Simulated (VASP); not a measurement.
A convergence study with VASP on TiS₂ (space group no. 164 when undisturbed): one setting is varied, all else stays as given below, so the limit is that of these other settings. One atom is moved off its site, so that forces are finite.

```
CELL_PARAMETERS angstrom
      1.69647    -2.93838     0.00000
      1.69647     2.93838     0.00000
      0.00000     0.00000     5.67150
ATOMIC_POSITIONS crystal
  Ti 0.00000 0.00000 0.00882
  S  0.33333 0.66667 0.25000
  S  0.66667 0.33333 0.75000
```

Method: PBEsol GGA, VASP's PBE PAW potentials (set 64) (plane waves; VASP). The tightest run used: 720 eV cut-off, 11×11×6 Γ-centred mesh, Fermi-Dirac smearing of 0.10 eV, potentials Ti_sv S.

**Question.** The settings run are ENCUT = 105; ENCUT = 120; ENCUT = 135; ENCUT = 150; ENCUT = 165; ENCUT = 180; ENCUT = 210; ENCUT = 240; ENCUT = 270; ENCUT = 330; ENCUT = 360; ENCUT = 405; ENCUT = 450; ENCUT = 525; ENCUT = 600; ENCUT = 720. From which on does the energy per atom stay within 0.001 eV/atom of the tightest run?

**Answer.** From ENCUT = 450 on: it is off by 0.0007 there and by no more than 0.001 in any finer run, while ENCUT = 405 is off by 0.0015.
| setting | E (eV/atom) | pressure (GPa) | plane waves | difference judged (eV/atom) |
|---|---|---|---|---|
| ENCUT = 105 | -3.3227 | -370.13 | 146 | 3.7143 |
| ENCUT = 120 | -5.9983 | -215.92 | 179 | 1.0388 |
| ENCUT = 135 | -6.9673 | -129.00 | 215 | 0.0698 |
| ENCUT = 150 | -6.9963 | -80.42 | 246 | 0.0408 |
| ENCUT = 165 | -6.9483 | -53.06 | 288 | 0.0888 |
| ENCUT = 180 | -6.9276 | -36.12 | 325 | 0.1095 |
| ENCUT = 210 | -6.9647 | -15.98 | 402 | 0.0724 |
| ENCUT = 240 | -7.0167 | -6.31 | 501 | 0.0204 |
| ENCUT = 270 | -7.0299 | -3.03 | 592 | 0.0071 |
| ENCUT = 330 | -7.0334 | -2.14 | 781 | 0.0036 |
| ENCUT = 360 | -7.0342 | -2.13 | 887 | 0.0029 |
| ENCUT = 405 | -7.0355 | -2.13 | 1069 | 0.0015 |
| ENCUT = 450 | -7.0364 | -2.08 | 1246 | 0.0007 |
| ENCUT = 525 | -7.0368 | -2.01 | 1563 | 0.0003 |
| ENCUT = 600 | -7.0369 | -1.99 | 1906 | 0.0002 |
| ENCUT = 720 | -7.0371 | -1.98 | 2515 | 0.0000 |

Left out are rungs that failed or repeat a setting and relaxations that didn't move; long series are thinned to 24 rows.

The structure is a typed TiS2 crystal (space group no. 164). The cell was not relaxed at this level, it is distorted from the ideal structure.
